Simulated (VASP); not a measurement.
Calculation: PBE GGA, VASP's PBE PAW potentials (set 64) (plane waves; VASP).

A VASP calculation is set up with these files.

**INCAR**
```
ALGO  =  Fast
EDIFF  =  1E-5
ENCUT  =  300
GGA  =  PE
IBRION  =  0
ISIF  =  2
ISMEAR  =  -1
ISYM  =  0
LCHARG  =  F
LREAL  =  Auto
LWAVE  =  F
MDALGO  =  2
NELM  =  100
NELMIN  =  4
NSW  =  50
POTIM  =  2
PREC  =  Normal
RANDOM_SEED  =  179879 0 0
SIGMA  =  0.1034
SMASS  =  1
SYSTEM  =  Ag
TEBEG  =  1200
TEEND  =  1200
```

KPOINTS:
```
Automatic mesh
0
Gamma
1 1 1
0 0 0
```

File POSCAR:
```
Ag
1
    0.0000000000     6.1350000000     6.1350000000
    6.1350000000     0.0000000000     6.1350000000
    6.1350000000     6.1350000000     0.0000000000
Ag
27
Direct
  0.0000000000   0.0000000000   0.0000000000
  0.0000000000   0.0000000000   0.3333330000
  0.0000000000   0.0000000000   0.6666670000
  0.0000000000   0.3333330000   0.0000000000
  0.0000000000   0.3333330000   0.3333330000
  0.0000000000   0.3333330000   0.6666670000
  0.0000000000   0.6666670000   0.0000000000
  0.0000000000   0.6666670000   0.3333330000
  0.0000000000   0.6666670000   0.6666670000
  0.3333330000   0.0000000000   0.0000000000
  0.3333330000   0.0000000000   0.3333330000
  0.3333330000   0.0000000000   0.6666670000
  0.3333330000   0.3333330000   0.0000000000
  0.3333330000   0.3333330000   0.3333330000
  0.3333330000   0.3333330000   0.6666670000
  0.3333330000   0.6666670000   0.0000000000
  0.3333330000   0.6666670000   0.3333330000
  0.3333330000   0.6666670000   0.6666670000
  0.6666670000   0.0000000000   0.0000000000
  0.6666670000   0.0000000000   0.3333330000
  0.6666670000   0.0000000000   0.6666670000
  0.6666670000   0.3333330000   0.0000000000
  0.6666670000   0.3333330000   0.3333330000
  0.6666670000   0.3333330000   0.6666670000
  0.6666670000   0.6666670000   0.0000000000
  0.6666670000   0.6666670000   0.3333330000
  0.6666670000   0.6666670000   0.6666670000
```

POTCAR, in this order: Ag (PBE.64 set). Program: vasp_gam.

The run wrote:

File OSZICAR:
```
...
       N       E                     dE             d eps       ncg     rms          rms(c)
DAV:   1    -0.788160264091E+02    0.20902E-01   -0.45337E-03   432   0.614E-01    0.194E-02
RMM:   2    -0.788161243581E+02   -0.97949E-04   -0.10176E-03   356   0.775E-02    0.155E-02
RMM:   3    -0.788161316227E+02   -0.72646E-05   -0.93221E-05   325   0.217E-02    0.547E-03
RMM:   4    -0.788161331996E+02   -0.15770E-05   -0.16510E-05   208   0.867E-03
     36 T=   748. E= -.78619641E+02 F= -.78816133E+02 E0= -.78525411E+02  EK= 0.25131E+01 SP= -.46E+01 SK= 0.23E+01
       N       E                     dE             d eps       ncg     rms          rms(c)
DAV:   1    -0.788012024041E+02    0.14929E-01   -0.60983E-03   408   0.652E-01    0.233E-02
RMM:   2    -0.788013145592E+02   -0.11216E-03   -0.11643E-03   356   0.861E-02    0.194E-02
RMM:   3    -0.788013221270E+02   -0.75678E-05   -0.11098E-04   344   0.234E-02    0.628E-03
RMM:   4    -0.788013239011E+02   -0.17741E-05   -0.19080E-05   210   0.917E-03
     37 T=   820. E= -.78619248E+02 F= -.78801324E+02 E0= -.78509144E+02  EK= 0.27560E+01 SP= -.50E+01 SK= 0.24E+01
       N       E                     dE             d eps       ncg     rms          rms(c)
DAV:   1    -0.787896668072E+02    0.11655E-01   -0.52420E-03   464   0.698E-01    0.226E-02
RMM:   2    -0.787898978411E+02   -0.23103E-03   -0.23586E-03   356   0.976E-02    0.233E-02
RMM:   3    -0.787899133257E+02   -0.15485E-04   -0.19322E-04   351   0.293E-02    0.749E-03
RMM:   4    -0.787899165255E+02   -0.31998E-05   -0.33377E-05   243   0.108E-02
     38 T=   903. E= -.78618938E+02 F= -.78789917E+02 E0= -.78496002E+02  EK= 0.30353E+01 SP= -.54E+01 SK= 0.25E+01
       N       E                     dE             d eps       ncg     rms          rms(c)
DAV:   1    -0.787786191150E+02    0.11294E-01   -0.87562E-03   416   0.740E-01    0.260E-02
RMM:   2    -0.787787303890E+02   -0.11127E-03   -0.11607E-03   356   0.966E-02    0.198E-02
RMM:   3    -0.787787374650E+02   -0.70760E-05   -0.10942E-04   352   0.249E-02    0.750E-03
RMM:   4    -0.787787392375E+02   -0.17725E-05   -0.19558E-05   210   0.996E-03
     39 T=   997. E= -.78618625E+02 F= -.78778739E+02 E0= -.78482817E+02  EK= 0.33513E+01 SP= -.58E+01 SK= 0.26E+01
       N       E                     dE             d eps       ncg     rms          rms(c)
DAV:   1    -0.787642281821E+02    0.14509E-01   -0.87854E-03   430   0.790E-01    0.305E-02
RMM:   2    -0.787644012171E+02   -0.17303E-03   -0.17977E-03   356   0.107E-01    0.228E-02
RMM:   3    -0.787644130783E+02   -0.11861E-04   -0.16550E-04   354   0.295E-02    0.635E-03
RMM:   4    -0.787644158197E+02   -0.27414E-05   -0.28675E-05   228   0.116E-02
     40 T=  1102. E= -.78618260E+02 F= -.78764416E+02 E0= -.78466224E+02  EK= 0.37034E+01 SP= -.62E+01 SK= 0.27E+01
       N       E                     dE             d eps       ncg     rms          rms(c)
DAV:   1    -0.787433718204E+02    0.21041E-01   -0.79856E-03   440   0.838E-01    0.275E-02
RMM:   2    -0.787435334496E+02   -0.16163E-03   -0.16790E-03   356   0.108E-01    0.246E-02
RMM:   3    -0.787435433118E+02   -0.98621E-05   -0.15347E-04   355   0.295E-02    0.886E-03
RMM:   4    -0.787435456802E+02   -0.23684E-05   -0.26880E-05   217   0.116E-02
     41 T=  1217. E= -.78618090E+02 F= -.78743546E+02 E0= -.78442839E+02  EK= 0.40897E+01 SP= -.66E+01 SK= 0.27E+01
       N       E                     dE             d eps       ncg     rms          rms(c)
DAV:   1    -0.787119377045E+02    0.31606E-01   -0.98447E-03   424   0.885E-01    0.266E-02
RMM:   2    -0.787121064681E+02   -0.16876E-03   -0.17507E-03   356   0.112E-01    0.250E-02
RMM:   3    -0.787121175265E+02   -0.11058E-04   -0.16200E-04   355   0.300E-02    0.930E-03
RMM:   4    -0.787121199860E+02   -0.24595E-05   -0.27920E-05   223   0.117E-02
     42 T=  1341. E= -.78618061E+02 F= -.78712120E+02 E0= -.78408688E+02  EK= 0.45070E+01 SP= -.71E+01 SK= 0.26E+01
       N       E                     dE             d eps       ncg     rms          rms(c)
DAV:   1    -0.786662774466E+02    0.45840E-01   -0.86240E-03   472   0.933E-01    0.314E-02
RMM:   2    -0.786664361737E+02   -0.15873E-03   -0.16576E-03   356   0.112E-01    0.257E-02
RMM:   3    -0.786664463589E+02   -0.10185E-04   -0.16199E-04   355   0.311E-02    0.926E-03
RMM:   4    -0.786664489263E+02   -0.25674E-05   -0.28793E-05   226   0.124E-02
     43 T=  1473. E= -.78618221E+02 F= -.78666449E+02 E0= -.78360124E+02  EK= 0.49503E+01 SP= -.75E+01 SK= 0.26E+01
       N       E                     dE             d eps       ncg     rms          rms(c)
DAV:   1    -0.786024989765E+02    0.63947E-01   -0.10575E-02   456   0.976E-01    0.337E-02
RMM:   2    -0.786026806359E+02   -0.18166E-03   -0.18978E-03   356   0.117E-01    0.258E-02
RMM:   3    -0.786026930495E+02   -0.12414E-04   -0.18360E-04   355   0.327E-02    0.845E-03
RMM:   4    -0.786026960521E+02   -0.30026E-05   -0.32745E-05   231   0.130E-02
     44 T=  1611. E= -.78618544E+02 F= -.78602696E+02 E0= -.78293382E+02  EK= 0.54126E+01 SP= -.79E+01 SK= 0.25E+01
       N       E                     dE             d eps       ncg     rms          rms(c)
DAV:   1    -0.785164879990E+02    0.86205E-01   -0.97571E-03   496   0.102E+00    0.317E-02
RMM:   2    -0.785167117062E+02   -0.22371E-03   -0.23090E-03   356   0.119E-01    0.279E-02
RMM:   3    -0.785167267691E+02   -0.15063E-04   -0.21486E-04   356   0.347E-02    0.918E-03
RMM:   4    -0.785167303180E+02   -0.35489E-05   -0.38144E-05   247   0.136E-02
     45 T=  1751. E= -.78618988E+02 F= -.78516730E+02 E0= -.78204419E+02  EK= 0.58842E+01 SP= -.83E+01 SK= 0.23E+01
       N       E                     dE             d eps       ncg     rms          rms(c)
DAV:   1    -0.784052491268E+02    0.11148E+00   -0.15465E-02   400   0.107E+00    0.296E-02
RMM:   2    -0.784054826708E+02   -0.23354E-03   -0.24084E-03   356   0.133E-01    0.288E-02
RMM:   3    -0.784054989420E+02   -0.16271E-04   -0.22092E-04   356   0.348E-02    0.113E-02
RMM:   4    -0.784055023705E+02   -0.34284E-05   -0.38094E-05   247   0.138E-02
     46 T=  1891. E= -.78619892E+02 F= -.78405502E+02 E0= -.78090303E+02  EK= 0.63536E+01 SP= -.87E+01 SK= 0.21E+01
       N       E                     dE             d eps       ncg     rms          rms(c)
DAV:   1    -0.782652222554E+02    0.14028E+00   -0.17741E-02   432   0.111E+00    0.265E-02
RMM:   2    -0.782655043643E+02   -0.28211E-03   -0.28892E-03   356   0.133E-01    0.293E-02
RMM:   3    -0.782655262753E+02   -0.21911E-04   -0.27237E-04   356   0.368E-02    0.117E-02
RMM:   4    -0.782655306633E+02   -0.43880E-05   -0.46578E-05   262   0.145E-02
     47 T=  2025. E= -.78620772E+02 F= -.78265531E+02 E0= -.77947691E+02  EK= 0.68069E+01 SP= -.90E+01 SK= 0.19E+01
       N       E                     dE             d eps       ncg     rms          rms(c)
DAV:   1    -0.780945742373E+02    0.17095E+00   -0.14838E-02   472   0.115E+00    0.261E-02
RMM:   2    -0.780948437199E+02   -0.26948E-03   -0.27662E-03   356   0.131E-01    0.269E-02
RMM:   3    -0.780948648829E+02   -0.21163E-04   -0.25536E-04   356   0.371E-02    0.117E-02
RMM:   4    -0.780948691496E+02   -0.42668E-05   -0.45334E-05   258   0.150E-02
     48 T=  2151. E= -.78621872E+02 F= -.78094869E+02 E0= -.77774791E+02  EK= 0.72291E+01 SP= -.94E+01 SK= 0.16E+01
       N       E                     dE             d eps       ncg     rms          rms(c)
DAV:   1    -0.778920463289E+02    0.20282E+00   -0.14545E-02   472   0.117E+00    0.287E-02
RMM:   2    -0.778922645659E+02   -0.21824E-03   -0.22536E-03   356   0.129E-01    0.232E-02
RMM:   3    -0.778922815443E+02   -0.16978E-04   -0.20941E-04   355   0.363E-02    0.995E-03
RMM:   4    -0.778922852767E+02   -0.37324E-05   -0.38823E-05   252   0.149E-02
     49 T=  2263. E= -.78622969E+02 F= -.77892285E+02 E0= -.77570530E+02  EK= 0.76046E+01 SP= -.97E+01 SK= 0.14E+01
       N       E                     dE             d eps       ncg     rms          rms(c)
DAV:   1    -0.776572856492E+02    0.23500E+00   -0.90353E-03   560   0.119E+00    0.304E-02
RMM:   2    -0.776575184570E+02   -0.23281E-03   -0.24184E-03   356   0.121E-01    0.246E-02
RMM:   3    -0.776575365689E+02   -0.18112E-04   -0.22180E-04   355   0.372E-02    0.894E-03
RMM:   4    -0.776575405293E+02   -0.39604E-05   -0.41916E-05   262   0.150E-02
     50 T=  2356. E= -.78623957E+02 F= -.77657541E+02 E0= -.77334824E+02  EK= 0.79181E+01 SP= -.10E+02 SK= 0.11E+01
```

### OUTCAR
```
------------------------ aborting loop because EDIFF is reached ----------------------------------------
  FORCE on cell =-STRESS in cart. coord.  units (eV):
  Direction    XX          YY          ZZ          XY          YZ          ZX
  --------------------------------------------------------------------------------------
  Total       18.4665325     14.5748547     24.5679352      1.3278240     -0.3990770      7.1422731
  in kB       64.0652079     50.5639648     85.2325619      4.6065670     -1.3845022     24.7784045
  external PRESSURE =      66.6205782 kB  Pullay stress =       0.0000000 kB
  kinetic pressure (ideal gas correction) =     18.00 kB
  total pressure  =     84.62 kB
  Total+kin.    84.597      71.443      97.816       7.040      -1.127      22.876
  volume of cell :      461.82
      direct lattice vectors                 reciprocal lattice vectors
     0.000000000  6.135000000  6.135000000    -0.081499593  0.081499593  0.081499593
     6.135000000  0.000000000  6.135000000     0.081499593 -0.081499593  0.081499593
     6.135000000  6.135000000  0.000000000     0.081499593  0.081499593 -0.081499593
 POSITION                                       TOTAL-FORCE (eV/Angst)
 -----------------------------------------------------------------------------------
      0.08154      0.21878      0.23161        -1.366208     -0.468587     -2.043412
      2.17499      8.17126      6.00077        -1.206347      0.165045     -1.229565
     10.15179      4.28733      5.98636         0.308832     -0.181788      0.217613
      7.93570     12.04440      8.01811         1.701056      0.703756      1.920621
      3.81052      7.98301      7.73205         1.402170     -0.559371      2.235018
      5.46740      3.69321      2.28701         1.732853      1.049538     -0.578829
      4.34538      0.34119      4.19847        -0.222740     -1.449296     -0.232887
      6.35651      8.09078     10.42286        -0.370689      0.797276     -0.494010
      8.29374     10.38175     10.11065         0.165994     -0.062160      0.030335
      6.14396      2.26378      8.19604         0.256713     -0.571477     -0.045682
      2.08504      4.11215      2.11280         0.437830     -0.589353     -1.098088
     10.31784      6.21930      8.04030        -0.334464     -0.121455      0.833228
      2.19262      1.71341      3.84282        -1.448359      0.710310      0.372696
      3.91984      3.73428      4.40162         0.445705      1.468048     -1.889701
      6.07553      6.00662      4.11547         0.078756      0.155190     -0.994141
      9.95997      8.37522      6.26713         1.045323     -1.838115      1.722048
      6.54167      4.18076      6.02623        -1.171711     -0.338341      0.709623
      8.07558      6.40457      6.31973         0.799261     -0.720378     -0.718763
      0.16138      4.21084      4.10952        -0.892040     -0.087461      0.084198
      2.26457      5.82450      3.98390        -0.408098      1.781400      0.817749
      4.22511      8.23550      4.09925        -0.525805      0.117910     -0.656845
      7.87280     10.09076      6.39536         0.213405     -0.215855     -0.738750
      4.08563      5.97131      5.95008         0.106958     -0.075640      0.699720
      6.06762      8.14533      5.91018         0.048762      0.259399      0.722584
      4.25247      4.19819      8.14438        -0.358614      0.546955      0.411935
      6.13330      6.43755      8.13862        -0.366837     -0.806732      0.369380
      8.24752      8.17422      8.46869        -0.037013      0.347422     -0.421770
 -----------------------------------------------------------------------------------
    total drift:                                0.034692      0.016239      0.004306
  FREE ENERGIE OF THE ION-ELECTRON SYSTEM (eV)
  ---------------------------------------------------
  free  energy   TOTEN  =       -77.6575405293 eV

  energy  without entropy=      -77.0121082387  energy(sigma->0) =      -77.33482438
  ENERGY OF THE ELECTRON-ION-THERMOSTAT SYSTEM (eV)
  ---------------------------------------------------
% ion-electron   TOTEN  =       -77.657541  see above
  kinetic energy EKIN   =         7.918088
  kin. lattice  EKIN_LAT=         0.000000  (temperature 2356.03 K)
  nose potential ES     =        -9.970331
  nose kinetic   EPS    =         1.085826
  ---------------------------------------------------
  total energy   ETOTAL =       -78.623957 eV
```
(Selected blocks of OUTCAR.)

### CONTCAR
```
Ag
   1.00000000000000
     0.0000000000000000    6.1349999999999998    6.1349999999999998
     6.1349999999999998    0.0000000000000000    6.1349999999999998
     6.1349999999999998    6.1349999999999998    0.0000000000000000
  Ag
    27
Direct
     0.0300616129090591    0.0076910546405526    0.0055993344474386
    -0.0222456456742984    0.0003659375266472    0.3541549292832509
     0.0099355094523088   -0.0341631307948028    0.6888961955449114
    -0.0116695099400309    0.3186150059363537   -0.0251023259691840
    -0.0297851209229372    0.2901031845073880    0.3310084467475802
     0.0417944134907356    0.3309860358693583    0.5601958557931790
     0.0158332253098149    0.6685137223408605    0.0397798226039673
    -0.0091985676998082    0.7081165747417466    0.3279897699720460
    -0.0058139429213824    0.6538418434313120    0.6980305142827726
     0.3517404141422232   -0.0157929783100500    0.0172535325457533
     0.3374008926416748    0.0069831942598121    0.3328765317218247
     0.3212520780728882   -0.0106893096824623    0.6924880747352533
     0.2741332207716606    0.3522436807224827    0.0051519116148592
     0.3436076781046720    0.3738531262995417    0.2650773673864298
     0.3297925456409821    0.3410250011419652    0.6492810522460899
     0.3816127202153818    0.6399251203457620   -0.0164585029493880
     0.2987221463772983    0.6835478597304434    0.3827386206798638
     0.3788682076117598    0.6512419360665781    0.6650713950795497
     0.6649534780297737    0.0048945633261359    0.0214096872700927
     0.6148186941296563    0.0345534869835932    0.3345696753552767
     0.6609323004004236    0.0072418091719402    0.6814479091307668
     0.7019818880889913    0.3404560553366627   -0.0571962007518506
     0.6386102723619697    0.3312471168078099    0.3347078392378429
     0.6510098142616759    0.3123449486505386    0.6766720739815160
     0.6593401535469757    0.6681870089394822    0.0249614429792147
     0.6880908058228113    0.6384976858096700    0.3612247688150195
     0.6842207157757196    0.6961694662006763    0.6481702782159245
```

The cell is held fixed. With 27 atoms and the Γ point alone, the energies, forces and pressure aren't converged with k-mesh and cell size. The 50 steps of 2 fs are also too few for the thermostat to settle: the temperature swings widely and ends at 2356 K against the 1200 K set, so the last step doesn't stand for silver in equilibrium at 1200 K.

The cell is a supercell, built from Ag (fcc). Its lattice is the typed one, not relaxed at this level.
